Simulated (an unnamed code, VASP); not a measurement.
# Mg3W: VASP beside the unnamed code, part 2 of 2

Wanted: the spread between two codes on one cell, functional and k mesh. The cell is taken from a series of runs on this material, whose earlier steps may have relaxed, scaled, displaced or heated it; both programs get it as it stands.

VASP 6.6.1 and the unnamed code.

So far: The starting structure; VASP: relaxation of cell and atoms, PBE.

## (3) the unnamed code: relaxation of cell and atoms, PBE

Level of this step: the unnamed code beside VASP: Kohn-Sham DFT, plane waves, PBE (unnamed code).

The unnamed code runs on its PAW soft_1 files.

The same cell, functional, mesh and smearing now go to the unnamed code, which takes its cutoff from its data sets.

Contents of input.yaml:

```yaml
crystal:
  lattice:
    - [4.291, 0.0, 0.0]
    - [0.0, 4.291, 0.0]
    - [0.0, 0.0, 4.291]
  atoms:
    - { symbol: W, position: [0.0, 0.0, 0.0] }
    - { symbol: Mg, position: [0.5, 0.5, 0.0] }
    - { symbol: Mg, position: [0.5, 0.0, 0.5] }
    - { symbol: Mg, position: [0.0, 0.5, 0.5] }
kpoints:
  mp_grid: { grid: [6, 6, 6] }
scf:
  occupations: { method: fermi_dirac, width: 0.05 }
hamiltonian:
  xc: pbe
  pseudopotentials: { kind: paw, paw: { folder: soft_1 } }
relax:
  f_tol: 0.015
  max_steps: 70
  cell: {}
output:
  forces: true
  stress: true
```

Launch:

```bash
dft run input.yaml --threads 4 --pin off --max-ram 8192MiB --backend cpu --events-out ev --progress --plain --runs-dir out
```

Numbers of over 12 decimals in the logs are rounded to 6 here.

The log of the run:

```text
Engine: dft, x86_64-unknown-linux-gnu
Pseudopotentials: kind: paw
Pseudopotential: W, paw, valence charge 14, recommended cutoff 420 eV (normal), soft_1/W.paw
Pseudopotential: Mg, paw, valence charge 10, recommended cutoff 420 eV (normal), soft_1/Mg.paw
Functional definition: PBE
  parameter kappa = 0.804
  parameter beta = 0.066725
  exchange = pbe_x(kappa = kappa, mu = beta*pi^2/3)
  correlation = pbe_c(beta = beta)
Crystal: 4 atoms, lattice volume = 79.009 Å³
Basis set: ecut = 420 eV, 1551 PW (Γ), exchange–correlation on 60×60×60 points (8 copies of the dense FFT grid, shifted against one another)
Bands: 27, of which v1, the nominal top of the filled ones, is band 22 counted from 1 (21 counted from 0)
Symmetry: 48 space group operations
Space group: Pm-3m (ITA 221), of the structure as read, at distance tolerance 4.3e-5 Å
k-points: 20 of 216
Non-local potential: W, projectors of the file, l = 0: 3, l = 1: 2, l = 2: 2, l = 3: 1
Non-local potential: Mg, projectors of the file, l = 0: 3, l = 1: 2, l = 2: 1
PAW form: soft (Blöchl's): semilocal exchange-correlation on the pseudo side does not see the compensation charge
PAW one-centre angular grid: W, 590 points (default); XC on 64 Gauss nodes
PAW one-centre angular grid: Mg, 110 points (default); XC on 64 Gauss nodes
Initial density: superposition of atomic densities (chi_scale 0.1, normalization cell, long waves kept (reshape's long-wave potential 0.00 eV rms))
Initial wavefunctions: pseudopotential atomic-orbital guess
Functional: x = pbe(κ = 0.804, μ = 0.219515), c = pbe(β = 0.066725)
SCF iter   1: F=—  HF=-16157.489807 eV  |F-HF|=—  |Δ(HF+E_count)|=         —  Δρ=8.25e-2  dr2=1.29e1  ethr=3.10e-3  ⟨swp⟩=6.2  Hψ=2368  notcnv=0
preconditioner: auto → Kerker (q_TF=auto, 2.475 Å⁻¹)  [metal: Δε(μ)=0.008 eV  Ē_g=4.830 eV  σ=0.050 eV  W_gap=0.04  n_scr=18 (ndim 8)  ℏωp=14.5 eV  f_vac=0.000  D(μ)=2.80/eV (n_scr^D=18)]
SCF iter   2: F=—  HF=-16155.196062 eV  |F-HF|=—  |Δ(HF+E_count)|=    2.29e0  Δρ=2.20e-2  dr2=4.07e-1  ethr=3.10e-3  ⟨swp⟩=3.0  Hψ=1069  notcnv=0
preconditioner: auto → Resta (q_TF=auto, 2.475 Å⁻¹)  ε∞=11.3  [insulator: Δε(μ)=0.152 eV  Ē_g=4.503 eV  σ=0.050 eV  W_gap=0.61  n_scr=18 (ndim 8)  ℏωp=14.5 eV  f_vac=0.000  D(μ)=1.59/eV (n_scr^D=6)  ε∞_Penn≈11.3]
SCF iter   3: F=—  HF=-16155.161645 eV  |F-HF|=—  |Δ(HF+E_count)|=   3.44e-2  Δρ=1.03e-2  dr2=6.03e-2  ethr=9.26e-4  ⟨swp⟩=2.1  Hψ=762  notcnv=0
SCF iter   4: F=—  HF=-16155.166469 eV  |F-HF|=—  |Δ(HF+E_count)|=   4.82e-3  Δρ=3.15e-3  dr2=1.30e-2  ethr=1.37e-4  ⟨swp⟩=2.4  Hψ=977  notcnv=0
SCF iter   5: F=—  HF=-16155.163885 eV  |F-HF|=—  |Δ(HF+E_count)|=   2.58e-3  Δρ=1.21e-3  dr2=1.90e-3  ethr=2.95e-5  ⟨swp⟩=2.0  Hψ=675  notcnv=0
SCF iter   6: F=—  HF=-16155.163610 eV  |F-HF|=—  |Δ(HF+E_count)|=   2.75e-4  Δρ=5.48e-4  dr2=5.65e-4  ethr=4.33e-6  ⟨swp⟩=2.6  Hψ=932  notcnv=0
SCF iter   7: F=—  HF=-16155.163518 eV  |F-HF|=—  |Δ(HF+E_count)|=   9.25e-5  Δρ=1.17e-4  dr2=2.39e-5  ethr=1.28e-6  ⟨swp⟩=1.9  Hψ=598  notcnv=0
SCF iter   8: F=—  HF=-16155.163565 eV  |F-HF|=—  |Δ(HF+E_count)|=   4.72e-5  Δρ=2.20e-5  dr2=7.19e-7  ethr=5.43e-8  ⟨swp⟩=2.0  Hψ=631  notcnv=0
SCF iter   9: F=-16155.163565 eV  HF=-16155.163565 eV  |F-HF|=3.38e-8  |Δ(HF+E_count)|=   1.34e-7  Δρ=4.51e-6  dr2=3.91e-8  ethr=2.27e-10  ⟨swp⟩=4.6  Hψ=1936  notcnv=0
SCF 1 converged in 9 iterations: F = -16155.163565 eV  dr2 = 3.91e-8
  greatest PAW one-centre occupation: 1.000 electrons in one spin orbital (limit 2), on the Mg atom at site 3 (counted from 0), in its partial waves of l = 0
relax step   1: F+E_penalty+E_count = -16155.16356467 eV  Δ(F+E_penalty+E_count) = +0.000e0 eV  max|allowed force component| = 2.920e-29 eV/Å  Δτ_max = 0.0000 Å  P = -4.526 GPa  Ω = 79.009 Å³  (9 SCF iters, dr2 threshold 1.00e-7 eV, accepted)
[...]
relax step   2: F+E_penalty+E_count = -16155.21047635 eV  Δ(F+E_penalty+E_count) = -4.691e-2 eV  max|allowed force component| = 1.255e-29 eV/Å  Δτ_max = 0.0000 Å  P = +3.392 GPa  Ω = 71.038 Å³  energy of the carried Pulay correction = +9.646e-4 eV  (6 SCF iters, dr2 threshold 4.00e-7 eV, accepted)
[...]
relax step   3: F+E_penalty+E_count = -16155.23949675 eV  Δ(F+E_penalty+E_count) = -2.902e-2 eV  max|allowed force component| = 5.267e-30 eV/Å  Δτ_max = 0.0000 Å  P = -0.319 GPa  Ω = 74.246 Å³  energy of the carried Pulay correction = +5.642e-4 eV  (6 SCF iters, dr2 threshold 4.00e-7 eV, accepted)
[...]
relax step   4: F+E_penalty+E_count = -16155.23983652 eV  Δ(F+E_penalty+E_count) = -3.398e-4 eV  max|allowed force component| = 8.423e-30 eV/Å  Δτ_max = 0.0000 Å  P = -0.011 GPa  Ω = 73.952 Å³  energy of the carried Pulay correction = +6.003e-4 eV  (6 SCF iters, dr2 threshold 2.54e-7 eV, accepted)
[...]
relax step   5: F+E_penalty+E_count = -16155.23924033 eV  Δ(F+E_penalty+E_count) = +5.962e-4 eV  max|allowed force component| = 1.661e-29 eV/Å  Δτ_max = 0.0000 Å  P = -0.011 GPa  Ω = 73.952 Å³  stress off target by 1.08e-2 GPa  SCF on the basis re-selected at this cell (its energy is not comparable with the rows above)  (6 SCF iters)
basis re-selected at this cell: Δ(F+E_penalty+E_count) = +5.962e-4 eV, ΔP = -0.000 GPa vs the last step (what re-selecting the basis moved, of the pressure what is left beyond the Pulay correction that the steps carried, after the strain that the cell walked since its last selection, with what the two solves' SCF thresholds leave and, on support functions, any second-order correction that the steps lacked; it is no m [...]
SCF converged after 6 iterations
Free energy (F): -16155.239240 eV
Harris-Foulkes:  -16155.239240 eV  (|F-HF|=0.00e0)
Internal energy: -16155.225176 eV  (E = F + TS)
E sigma→0 (E₀):  -16155.232208 eV
Entropy (-TS):   -0.014064 eV (-3.516 meV/atom)
Fermi energy:    9.719270 eV
--- Per-component energies (eV) ---
  E_band       = -1171.188046
  E_kinetic    = 629.690656
  E_local      = -5596.028779  (includes V_loc(G=0)·N_el)
  E_nonlocal   = 560.972375
  E_hartree    = 1926.524755
  E_xc         = -345.290796
  E_vxc        = -331.474198  (∫ρ·V_xc dr)
  E_paw        = -9478.317711  (= ΣΔE_a)
  E_vpaw       = -287.397306  (= ΣTr[D̂ρ^β])
  E_aug_tail   = -0.000308  (compensation charges beyond the density's cutoff)
  E_ewald      = -3852.775368
  E_smearing   = -0.014064  (= −TS)
  E_closure    = 0.000000  (closes the sum)
  Σ components = -16155.239240   (vs F -16155.239240, Δ=0.00e0)
--- Forces (eV/Å), atoms counted from 1 ---
  atom   1  W     -0.00000000    -0.00000000     0.00000000
  atom   2  Mg     0.00000000     0.00000000    -0.00000000
  atom   3  Mg     0.00000000     0.00000000     0.00000000
  atom   4  Mg     0.00000000     0.00000000    -0.00000000
  max |Σ_I F_I| component: 3.45e-29 eV/Å
--- Stress (GPa, compression-positive) ---
       -0.010803       0.000000       0.000000
        0.000000      -0.010803      -0.000000
        0.000000      -0.000000      -0.010803
  P = ⅓ Tr σ = -0.0108 GPa (-0.108 kbar)
--- Relaxed structure (4 steps of the walk, 4 accepted, 1 SCFs on fresh bases) ---
  F+E_penalty+E_count = -16155.23924033 eV   max|allowed force component| = 1.661e-29 eV/Å   (the final SCF, on the basis selected at the relaxed cell)
  cell:  # Å, volume = 73.9519 Å³
    - [4.197427, 0, 0]
    - [0, 4.197427, 0.0]
    - [0, 0.0, 4.197427]
  atoms:
    - { symbol: W, position: [0, 0, 0] }
    - { symbol: Mg, position: [0.5, 0.5, 0] }
    - { symbol: Mg, position: [0.5, 0, 0.5] }
    - { symbol: Mg, position: [0, 0.5, 0.5] }
```

The job ended after 1.8 s (4 threads of Intel Xeon 6975P-C (Granite Rapids), shared host; peak memory 0.57 GiB).

## (4) Side by side

Known differences besides the potentials themselves: the data sets hold 44 valence electrons in the unnamed code (on its PAW soft_1 files) and 20 in VASP; the cutoff is 420 eV in the unnamed code and 600 eV in VASP; the unnamed code adds a Pulay correction to the stress that steers its cell, VASP none. Total energies have different zeros and are not compared.

The two programs side by side:

| quantity | unnamed code | VASP | difference |
| --- | --- | --- | --- |
| volume (Å³) | 73.95 | 73.87 | +0.10 % |
| edge a after relaxation, in the typed setting (Å) | 4.197 | 4.196 | +0.03 % |

## (5) Outcome

```yaml
difference_in_volume_relaxation_of_cell_and_atoms_pbe: 0.10 %
```

In words: The difference in volume is 0.10 % (relaxation of cell and atoms, PBE), within the 1.2 % picked in this series as the mark of a large difference, as far as the stopping tolerances let one tell. The data sets hold unlike numbers of valence electrons (44 in the unnamed code and 20 in VASP), so part of the differences may come from the potentials. How closely two codes agree says nothing of how well the functional describes the real material.

[Lines on the potential files, build, host, timing and source positions are cut from VASP's logs without a mark.]

[Logs are printed without paths, hosts, clocks, repeated set-up lines and the standing remarks that a program may print on its own settings, such as how far it seeks lower states.]

[Hosts, paths, dates, database ids (printed as entryN), source tags and the programs' standing remarks are cut or masked in the printed files.]

[VASP runs that did not converge can be left out without a line of their own.]
